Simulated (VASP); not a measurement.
VASP input:

### INCAR
```
SYSTEM = Ni3Si
PREC = Accurate
ENCUT = 400
EDIFF = 1E-6
NELM = 100
ALGO = Normal
LREAL = .FALSE.
LASPH = .TRUE.
ISMEAR = 1
SIGMA = 0.1
GGA = PE
LMAXMIX = 4
LWAVE = .FALSE.
LCHARG = .FALSE.
ISIF = 2
LEPSILON = .TRUE.
```

POSCAR:
```
Ni3Si
1
    3.5100000000     0.0000000000     0.0000000000
    0.0000000000     3.5100000000     0.0000000000
    0.0000000000     0.0000000000     3.5100000000
Si Ni
1 3
Direct
  0.0000000000   0.0000000000   0.0000000000
  0.0000000000   0.5000000000   0.5000000000
  0.5000000000   0.0000000000   0.5000000000
  0.5000000000   0.5000000000   0.0000000000
```

KPOINTS:
```
Automatic mesh
0
Gamma
7 7 7
0 0 0
```

POTCAR, in this order: Si Ni (PBE.64 set). Program: vasp_std.

The run wrote:

**standard output**
```
...
RMM:   8    -0.516379946082E+01   -0.62980E-07   -0.46520E-07   920   0.231E-03
 change of polarisation eV/A/(eV/A) component  3 :    -2.192    -3.268    10.328
 dielectric tensor                  component  3 :    -9.172   -13.675    44.216
 Linear response to external field, progress :
  Direction:   1
       N       E                     dE             d eps       ncg     rms          rms(c)
RMM:   1    -0.665472654272E+01   -0.66547E+01   -0.47162E+01  2281   0.209E+01
RMM:   2    -0.684467124555E+01   -0.18994E+00    0.12992E+00  2096   0.639E+00    0.133E+00
RMM:   3    -0.696558501862E+01   -0.12091E+00    0.18442E-01  2151   0.383E+00    0.750E-01
RMM:   4    -0.702785069831E+01   -0.62266E-01   -0.43982E-02  2009   0.344E+00    0.156E+00
RMM:   5    -0.702214661452E+01    0.57041E-02   -0.27418E-02  1977   0.239E+00    0.219E-01
RMM:   6    -0.702742995277E+01   -0.52833E-02   -0.69421E-03  2351   0.790E-01    0.145E-01
RMM:   7    -0.703098690457E+01   -0.35570E-02   -0.80764E-04  2166   0.339E-01    0.653E-02
RMM:   8    -0.703188263274E+01   -0.89573E-03   -0.49861E-04  2432   0.194E-01    0.149E-02
RMM:   9    -0.703213097799E+01   -0.24835E-03   -0.89301E-05  2634   0.596E-02    0.909E-03
RMM:  10    -0.703223241256E+01   -0.10143E-03   -0.52574E-07  2406   0.303E-02    0.322E-03
RMM:  11    -0.703222102391E+01    0.11389E-04   -0.38865E-07  2492   0.131E-02    0.247E-03
RMM:  12    -0.703221947893E+01    0.15450E-05   -0.40120E-06  2428   0.564E-03    0.397E-04
RMM:  13    -0.703222071079E+01   -0.12319E-05   -0.62262E-07  2446   0.183E-03    0.180E-04
RMM:  14    -0.703221971959E+01    0.99120E-06    0.12187E-07  1126   0.692E-04    0.463E-05
 change of polarisation eV/A/(eV/A) component  1 :    13.999    -5.373    -3.101
 dielectric tensor                  component  1 :    59.580   -22.483   -12.975
 Linear response to external field, progress :
  Direction:   2
       N       E                     dE             d eps       ncg     rms          rms(c)
RMM:   1    -0.665697971179E+01   -0.66570E+01   -0.47184E+01  2283   0.209E+01
RMM:   2    -0.684112444986E+01   -0.18414E+00    0.13171E+00  2100   0.638E+00    0.133E+00
RMM:   3    -0.696486994717E+01   -0.12375E+00    0.18446E-01  2149   0.383E+00    0.750E-01
RMM:   4    -0.702735626805E+01   -0.62486E-01   -0.40457E-02  2008   0.344E+00    0.156E+00
RMM:   5    -0.702214909874E+01    0.52072E-02   -0.27509E-02  1976   0.239E+00    0.219E-01
RMM:   6    -0.702738252506E+01   -0.52334E-02   -0.68215E-03  2348   0.785E-01    0.144E-01
RMM:   7    -0.703098636183E+01   -0.36038E-02   -0.81735E-04  2163   0.337E-01    0.642E-02
RMM:   8    -0.703188386437E+01   -0.89750E-03   -0.49226E-04  2429   0.192E-01    0.148E-02
RMM:   9    -0.703214263702E+01   -0.25877E-03   -0.89285E-05  2642   0.580E-02    0.837E-03
RMM:  10    -0.703223375878E+01   -0.91122E-04    0.23803E-07  2415   0.276E-02    0.328E-03
RMM:  11    -0.703222099364E+01    0.12765E-04   -0.67437E-07  2461   0.128E-02    0.226E-03
RMM:  12    -0.703221968016E+01    0.13135E-05   -0.34540E-06  2435   0.555E-03    0.415E-04
RMM:  13    -0.703222107850E+01   -0.13983E-05   -0.46821E-07  2411   0.173E-03    0.166E-04
RMM:  14    -0.703222034800E+01    0.73051E-06    0.35659E-08   839   0.583E-04    0.498E-05
 change of polarisation eV/A/(eV/A) component  2 :    -5.375    13.999    -3.099
 dielectric tensor                  component  2 :   -22.490    59.580   -12.967
 Linear response to external field, progress :
  Direction:   3
       N       E                     dE             d eps       ncg     rms          rms(c)
RMM:   1    -0.666130465880E+01   -0.66613E+01   -0.47227E+01  2280   0.209E+01
RMM:   2    -0.685151138452E+01   -0.19021E+00    0.12545E+00  2099   0.633E+00    0.133E+00
RMM:   3    -0.696629900932E+01   -0.11479E+00    0.18456E-01  2155   0.379E+00    0.750E-01
RMM:   4    -0.702864554600E+01   -0.62347E-01   -0.50504E-02  2009   0.343E+00    0.156E+00
RMM:   5    -0.702220736048E+01    0.64382E-02   -0.27725E-02  1981   0.239E+00    0.218E-01
RMM:   6    -0.702745318282E+01   -0.52458E-02   -0.68320E-03  2343   0.789E-01    0.146E-01
RMM:   7    -0.703099143945E+01   -0.35383E-02   -0.82338E-04  2164   0.339E-01    0.661E-02
RMM:   8    -0.703188125827E+01   -0.88982E-03   -0.51680E-04  2433   0.196E-01    0.150E-02
RMM:   9    -0.703211057241E+01   -0.22931E-03   -0.88547E-05  2631   0.612E-02    0.964E-03
RMM:  10    -0.703222976117E+01   -0.11919E-03   -0.38715E-06  2398   0.327E-02    0.317E-03
RMM:  11    -0.703221940857E+01    0.10353E-04   -0.64721E-08  2509   0.134E-02    0.262E-03
RMM:  12    -0.703221753622E+01    0.18723E-05   -0.44312E-06  2405   0.579E-03    0.373E-04
RMM:  13    -0.703221848578E+01   -0.94956E-06   -0.89123E-07  2439   0.182E-03    0.189E-04
 change of polarisation eV/A/(eV/A) component  3 :    -2.707    -5.767    13.999
 dielectric tensor                  component  3 :   -11.326   -24.132    59.580
 Born effective charges drift removed
```

File OUTCAR:
```
------------------------ aborting loop because EDIFF is reached ----------------------------------------

 HEAD OF MICROSCOPIC STATIC DIELECTRIC TENSOR (INDEPENDENT PARTICLE, excluding Hartree and local field effects)
 ------------------------------------------------------
          60.084928    -0.000000    -0.000000
           0.000000    60.084928     0.000000
           0.000000     0.000000    60.084928
 ------------------------------------------------------

 MACROSCOPIC STATIC DIELECTRIC TENSOR (including local field effects in DFT)
 ------------------------------------------------------
          59.580328    -0.000000     0.000000
          -0.000000    59.580328     0.000000
          -0.000000     0.000000    59.580328
 ------------------------------------------------------

 PIEZOELECTRIC TENSOR (including local field effects)  for field in x, y, z        (e  Angst)
          XX          YY          ZZ          XY          YZ          ZX
  --------------------------------------------------------------------------------
  x     0.00000     0.00000     0.00000     0.00000     0.00000     0.00000
  y     0.00000     0.00000     0.00000     0.00000     0.00000     0.00000
  z     0.00000     0.00000     0.00000     0.00000     0.00000     0.00000

 PIEZOELECTRIC TENSOR (including local field effects)  for field in x, y, z        (C/m^2)
          XX          YY          ZZ          XY          YZ          ZX
  --------------------------------------------------------------------------------
  x     0.00000     0.00000     0.00000     0.00000     0.00000     0.00000
  y     0.00000     0.00000     0.00000     0.00000     0.00000     0.00000
  z     0.00000     0.00000     0.00000     0.00000     0.00000     0.00000

 BORN EFFECTIVE CHARGES (including local field effects) (in |e|, cummulative output)
 ---------------------------------------------------------------------------------
 ion    1
    1     7.11141    -0.00000    -0.00000
    2     0.00000     7.11141     0.00000
    3     0.00000    -0.00000     7.11141
 ion    2
    1    -2.77671     0.00000    -0.00000
    2     0.00000    -2.16735     0.00000
    3     0.00000     0.00000    -2.16735
 ion    3
    1    -2.16735    -0.00000    -0.00000
    2     0.00000    -2.77671     0.00000
    3     0.00000    -0.00000    -2.16735
 ion    4
    1    -2.16735     0.00000     0.00000
    2     0.00000    -2.16735    -0.00000
    3     0.00000    -0.00000    -2.77671
```
(Selected blocks of OUTCAR.)

**Question.** Read input and log: which fault does this run have?
(A) fractional coordinates stand under the word Cartesian
(B) LEPSILON was set for a metal
(C) the Γ-only program was given a k-mesh
(D) a hybrid functional was run with ALGO = VeryFast

**Answer.** B, LEPSILON was set for a metal. The run ends without an error. Against the sound run, the energy per atom (σ→0) is nearly the same; the pressure is nearly the same.

To mend it, drop LEPSILON, since a metal has no finite static dielectric tensor or Born charges. The plain static run on this cell (PBE GGA, plane waves, VASP's PBE PAW potentials (set 64)) converges, and its OSZICAR ends with
```
   1 F= -.23689003E+02 E0= -.23690317E+02  d E =0.394290E-02
```

The compound is Ni3Si in the L1_2 structure. The cell was not relaxed at this level. The run is not spin-polarised, so no magnetic state was tried.
